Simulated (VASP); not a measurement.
Method: PBE GGA with D3 dispersion (Becke-Johnson damping), VASP's PBE PAW potentials (set 64) (plane waves; VASP).

The input files of a VASP run:

**KPOINTS**
```
Automatic mesh
0
gamma
  4 4 1
0 0 0
```

INCAR:
```
SYSTEM = WSe2 on Co
PREC = Normal
ENCUT = 350
EDIFF = 1E-6
NELM = 100
ALGO = Normal
LREAL = Auto
LASPH = .TRUE.
ISMEAR = 1
SIGMA = 0.1
GGA = PE
IVDW = 12
LMAXMIX = 6
ISPIN = 2
MAGMOM = 1.7 1.7 1.7 1.7 1.7 1.7 1.7 1.7 1.7 1.7 1.7 1.7 1.7 1.7 1.7 1.7 1.7 1.7 1.7 1.7 1.7 1.7 1.7 1.7 1.7 1.7 1.7 1.7 0.0 0.0 0.0 0.0 0.0 0.0 0.0 0.0 0.0 0.0 0.0 0.0
LORBIT = 11
LWAVE = .FALSE.
LCHARG = .FALSE.
NELMIN = 4
LDIPOL = .TRUE.
IDIPOL = 3
DIPOL = 0.5 0.5 0.5
SYMPREC = 1E-4
LVHAR = .TRUE.
```

**POSCAR**
```
WSe2 on Co
1.0
  6.5600000000   0.0000000000   0.0000000000
 -3.2800000000   5.6811260000   0.0000000000
  0.0000000000   0.0000000000  27.3486800000
Co W Se
28 4 8
Cart
  1.4055232953   0.2700900312   7.6346796804
  1.3887383286   0.2782368380  11.6416585509
  0.4666374210   1.3519266237   9.5629536163
  0.4263764699   1.3884106876  13.6238915446
  0.9380225390   2.7047665555   7.6333566934
  0.9374390444   2.6906474866  11.5946962317
 -0.0000032800   3.7874192270   9.5669636411
 -0.0000032800   3.7874192270  13.4786801673
  0.4685919146   5.1410939776   7.6333566934
  0.4811111357   5.1476481909  11.5946962317
  2.8090697429   0.5390882016   9.5647302495
  2.8240793988   0.5600690988  13.5161620365
  3.2800032800   1.8937067730   7.6327177763
  3.2800032800   1.8937067730  11.5773201522
  2.3423292600   2.9788564187   9.5647302495
  2.3529944234   2.9553672283  13.5161620365
  2.8111432074   4.3288622440   7.6346796804
  2.8265910332   4.3393250465  11.6416585509
  1.8758783553   5.4092825035   9.5629536163
  1.8644127013   5.3561734685  13.6238915446
  5.6233334973   1.0821737248   7.6346796804
  5.6246706382   1.0635641154  11.6416585509
  4.6886009981   2.1631813791   9.5647302495
  4.6629261778   2.1656896729  13.5161620365
 -1.4066144536   3.5163914669   7.6333566934
 -1.4185501801   3.5239563225  11.5946962317
 -2.3425157772   4.6010428734   9.5629536163
 -2.2907891713   4.6176678438  13.6238915446
  1.6434124579   0.9391267500  18.1100594940
 -0.0000032800   3.7874192270  18.0803281204
  4.9249827753   0.9536790810  18.1100594940
  3.2715949269   3.7883258501  18.1100594940
  0.0035612469   1.9038765350  19.7562447481
  0.0151307784   1.8751941308  16.3863764222
 -1.6329684301   4.7261036026  19.7562447481
 -1.6635928894   4.7304252976  16.3863764222
  3.2800032800   1.8937067730  19.7694763868
  3.2800032800   1.8937067730  16.4122700102
  1.6294170233   4.7322661813  19.7562447481
  1.6484719510   4.7566268905  16.3863764222
```

POTCAR, in this order: Co W Se (PBE.64 set). Program: vasp_std. Read from the step before: WAVECAR.

The resulting files:

OUTCAR:
```
 ion  position               nearest neighbor table
   1  0.238  0.048  0.279-  27 2.40  11 2.40   3 2.40  17 2.48  21 2.48   5 2.48   9 2.48  25 2.48
                            13 2.48
   2  0.236  0.049  0.426-  12 2.38  28 2.43  18 2.45  22 2.45   6 2.45   4 2.47  26 2.48  14 2.49
                            10 2.51   3 2.51  27 2.52  11 2.53
   3  0.190  0.238  0.350-  21 2.40   1 2.40   5 2.40  23 2.47  27 2.48  19 2.48   6 2.48  11 2.48
                             7 2.48  15 2.48   2 2.51  22 2.52
   4  0.187  0.244  0.498-  22 2.43   8 2.44  24 2.45   6 2.46   2 2.47  16 2.49  28 2.52  20 2.52
                            12 2.54  34 2.84
   5  0.381  0.476  0.279-   3 2.40  15 2.40   7 2.41  13 2.48   1 2.48  17 2.48  21 2.48   9 2.48
                            25 2.48
   6  0.380  0.474  0.424-   8 2.37  16 2.40   2 2.45   4 2.46  14 2.47   3 2.48  22 2.48  15 2.49
                             7 2.49  10 2.50  26 2.50  18 2.51
   7  0.333  0.667  0.350-  25 2.41   9 2.41   5 2.41  11 2.48  23 2.48  15 2.48  27 2.48  19 2.48
                             3 2.48  26 2.49  10 2.49   6 2.49
   8  0.333  0.667  0.493-  26 2.37  10 2.37   6 2.37  28 2.44  20 2.44   4 2.44  12 2.50  24 2.50
                            16 2.50
   9  0.524  0.905  0.279-  19 2.40  11 2.40   7 2.41  13 2.48  21 2.48   1 2.48  17 2.48   5 2.48
                            25 2.48
  10  0.526  0.906  0.424-   8 2.37  12 2.40  22 2.45  20 2.46  14 2.47  19 2.48  18 2.48  11 2.49
                             7 2.49   6 2.50  26 2.50   2 2.51
  11  0.476  0.095  0.350-   1 2.40   9 2.40  13 2.41  14 2.47  27 2.47   7 2.48   3 2.48  19 2.48
                            15 2.48  23 2.48  10 2.49   2 2.53
  12  0.480  0.099  0.494-   2 2.38  14 2.40  10 2.40  16 2.44  24 2.44  28 2.45  20 2.49   8 2.50
                             4 2.54
...
```

### OSZICAR
```
       N       E                     dE             d eps       ncg     rms          rms(c)
DAV:   1    -0.274541000458E+03   -0.27454E+03   -0.67975E-04  5312   0.225E-01    0.206E-01
DAV:   2    -0.274620107107E+03   -0.79107E-01   -0.15586E-01  5064   0.376E+00    0.335E+00
DAV:   3    -0.274538167477E+03    0.81940E-01   -0.12530E-01  5006   0.334E+00    0.131E-01
DAV:   4    -0.274540499149E+03   -0.23317E-02   -0.10663E-03  4700   0.261E-01    0.145E-01
DAV:   5    -0.274540642521E+03   -0.14337E-03   -0.25211E-04  4352   0.167E-01    0.717E-02
DAV:   6    -0.274540655079E+03   -0.12558E-04   -0.99570E-05  4020   0.816E-02    0.433E-02
DAV:   7    -0.274540644097E+03    0.10982E-04   -0.24758E-05  3904   0.455E-02    0.812E-03
DAV:   8    -0.274540645560E+03   -0.14633E-05   -0.66629E-06  3632   0.158E-02    0.836E-03
DAV:   9    -0.274540645484E+03    0.76438E-07   -0.18260E-06  1960   0.113E-02
   1 F= -.28918389E+03 E0= -.28918539E+03  d E =0.449719E-02  mag=    47.1756
```

### OUTCAR
```
------------------------ aborting loop because EDIFF is reached ----------------------------------------
 Edisp (eV)  -14.64324
  FORCE on cell =-STRESS in cart. coord.  units (eV):
  Direction    XX          YY          ZZ          XY          YZ          ZX
  --------------------------------------------------------------------------------------
  Total     -12.17493   -12.17493    -6.03581    -0.00003    -0.00000     0.00000
  in kB     -19.13826   -19.13826    -9.48793    -0.00004    -0.00000     0.00000
  external pressure =      -15.92 kB  Pullay stress =        0.00 kB
  volume of cell :     1019.24
      direct lattice vectors                 reciprocal lattice vectors
     6.560000000  0.000000000  0.000000000     0.152439024  0.088010722  0.000000000
    -3.280000000  5.681126000  0.000000000     0.000000000  0.176021444  0.000000000
     0.000000000  0.000000000 27.348680000     0.000000000  0.000000000  0.036564836
 POSITION                                       TOTAL-FORCE (eV/Angst)
 -----------------------------------------------------------------------------------
      1.40552      0.27009      7.63468        -0.000419      0.000447     -0.090621
      1.38874      0.27824     11.64166         0.046994     -0.028250      0.067514
      0.46664      1.35193      9.56295        -0.003331     -0.023831      0.099380
      0.42638      1.38841     13.62389         0.103955     -0.056414      0.101419
      0.93802      2.70477      7.63336        -0.004395     -0.003322     -0.069482
      0.93744      2.69065     11.59470        -0.021007      0.021069      0.109449
     -0.00000      3.78742      9.56696        -0.000000     -0.000000      0.048620
     -0.00000      3.78742     13.47868        -0.000000     -0.000000      0.328512
      0.46859      5.14109      7.63336         0.005074     -0.002145     -0.069482
      0.48111      5.14765     11.59470        -0.007743     -0.028728      0.109449
      2.80907      0.53909      9.56473        -0.044377     -0.021669      0.061723
      2.82408      0.56007     13.51616         0.017190     -0.038149      0.236955
      3.28000      1.89371      7.63272        -0.000000     -0.000000     -0.053321
      3.28000      1.89371     11.57732        -0.000000     -0.000000      0.114428
      2.34233      2.97886      9.56473         0.003423      0.049266      0.061723
      2.35299      2.95537     13.51616        -0.041633      0.004188      0.236955
      2.81114      4.32886      7.63468         0.000597      0.000139     -0.090621
      2.82659      4.33933     11.64166        -0.047962     -0.026573      0.067514
      1.87588      5.40928      9.56295         0.022304      0.009031      0.099380
      1.86441      5.35617     13.62389        -0.003122      0.118234      0.101419
      5.62333      1.08217      7.63468        -0.000178     -0.000586     -0.090621
      5.62467      1.06356     11.64166         0.000968      0.054823      0.067514
      4.68860      2.16318      9.56473         0.040955     -0.027597      0.061723
      4.66293      2.16569     13.51616         0.024443      0.033962      0.236955
     -1.40661      3.51639      7.63336        -0.000679      0.005467     -0.069482
     -1.41855      3.52396     11.59470         0.028750      0.007658      0.109449
     -2.34252      4.60104      9.56295        -0.018973      0.014800      0.099380
     -2.29079      4.61767     13.62389        -0.100833     -0.061821      0.101419
      1.64341      0.93913     18.11006        -0.038455      0.036610     -0.759696
     -0.00000      3.78742     18.08033        -0.000000     -0.000000     -0.680905
      4.92498      0.95368     18.11006        -0.012478     -0.051608     -0.759696
      3.27159      3.78833     18.11006         0.050933      0.014998     -0.759696
      0.00356      1.90388     19.75624         0.039975     -0.012587      0.434505
      0.01513      1.87519     16.38638        -0.035632      0.052227     -0.161088
     -1.63297      4.72610     19.75624        -0.030888     -0.028327      0.434505
     -1.66359      4.73043     16.38638         0.063046      0.004744     -0.161088
      3.28000      1.89371     19.76948        -0.000000     -0.000000      0.428858
      3.28000      1.89371     16.41227        -0.000000     -0.000000     -0.276364
      1.62942      4.73227     19.75624        -0.009087      0.040913      0.434505
      1.64847      4.75663     16.38638        -0.027414     -0.056972     -0.161088
 -----------------------------------------------------------------------------------
    total drift:                               -0.009265      0.005452     -0.002325
  FREE ENERGIE OF THE ION-ELECTRON SYSTEM (eV)
  ---------------------------------------------------
  free  energy   TOTEN  =      -289.1838860451 eV

  energy  without entropy=     -289.1883832386  energy(sigma->0) =     -289.18538511

 total charge

# of ion       s       p       d       tot
------------------------------------------
    1        0.495   0.426   7.245   8.166
    2        0.494   0.537   7.261   8.292
    3        0.498   0.542   7.271   8.311
    4        0.473   0.427   7.251   8.150
    5        0.494   0.426   7.242   8.162
    6        0.497   0.541   7.270   8.307
    7        0.499   0.545   7.274   8.318
    8        0.505   0.445   7.267   8.216
    9        0.494   0.426   7.242   8.162
   10        0.497   0.541   7.270   8.307
   11        0.498   0.543   7.273   8.314
   12        0.495   0.438   7.263   8.196
   13        0.494   0.425   7.242   8.162
   14        0.503   0.551   7.278   8.332
   15        0.498   0.543   7.273   8.314
   16        0.495   0.438   7.263   8.196
   17        0.495   0.426   7.245   8.166
   18        0.494   0.537   7.261   8.292
   19        0.498   0.542   7.271   8.311
   20        0.473   0.427   7.251   8.150
   21        0.495   0.426   7.245   8.166
   22        0.494   0.537   7.261   8.292
   23        0.498   0.543   7.273   8.314
   24        0.495   0.438   7.263   8.196
   25        0.494   0.426   7.242   8.162
   26        0.497   0.541   7.270   8.307
   27        0.498   0.542   7.271   8.311
   28        0.473   0.427   7.251   8.150
   29        0.536   0.619   4.220   5.375
   30        0.531   0.612   4.210   5.354
   31        0.536   0.619   4.220   5.375
   32        0.536   0.619   4.220   5.375
   33        1.474   2.361   0.073   3.908
   34        1.476   2.317   0.077   3.870
   35        1.474   2.361   0.073   3.908
   36        1.476   2.317   0.077   3.870
   37        1.474   2.361   0.072   3.906
   38        1.480   2.321   0.076   3.876
   39        1.474   2.361   0.073   3.908
   40        1.476   2.317   0.077   3.870
--------------------------------------------------
tot         27.773  34.793 220.753 283.319

...
```
(Selected blocks of OUTCAR.)

This is a static run: the electronic loop converged, but the atoms were held at a geometry that is not relaxed, with forces up to 0.76 eV/Å, so the energy is not that of the relaxed contact.  The moments were started parallel, and other spin orders were not tried in this run.

The cell is a stack of two materials, WSe2 and a four-layer Co slab, forced onto one in-plane lattice. The stack is therefore strained, and the in-plane stress of -19 kB is that of this strained cell.
